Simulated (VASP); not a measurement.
```yaml
crystal:
  lattice:
    - [2.32050, -4.01922, 0.00000]
    - [2.32050, 4.01922, 0.00000]
    - [0.00000, 0.00000, 7.53780]
  atoms:
    - { symbol: Mg, position: [0.66667, 0.33333, 0.50000] }
    - { symbol: Mg, position: [0.33333, 0.66667, 0.00000] }
    - { symbol: Te, position: [0.66667, 0.33333, 0.87600] }
    - { symbol: Te, position: [0.33333, 0.66667, 0.37600] }
```

The base run (VASP): PBE GGA, plane waves, VASP's PBE PAW potentials (set 64). Numerical set-up: 400 eV cut-off, 5×5×3 Γ-centred mesh, Gaussian smearing of 0.050 eV, potentials Mg Te.

The base run took about 9 core-seconds. Costs are core time on shared hosts, one run each; read them as rough ratios.

Pressures at a finite cut-off hold a Pulay part. The rows at 400, 520 and 800 eV with unchanged potentials test it.

| setting | cost over the base run | electronic steps | bands | pressure (GPa) |
|---|---|---|---|---|
| base run | reference | 13 | 12 | -0.63 |
| ENCUT = 520, POTCAR Mg Te_GW (PBE.64 set) | within a factor of 2 | 13 | 12 | -0.64 |
| ENCUT = 520, POTCAR Mg_pv Te (PBE.64 set) | within a factor of 2 | 13 | 18 | -0.59 |
| ENCUT = 520 | within a factor of 2 | 13 | 12 | -0.63 |
| ENCUT = 800 | about 3 times | 13 | 12 | -0.63 |
| ENCUT = 800, POTCAR Mg_sv Te (PBE.64 set) | about 4 times | 14 | 20 | -0.69 |

Left out are runs that failed, have no time on record or changed the cell.

The compound is MgTe in the wurtzite structure. The cell was not relaxed at this level.
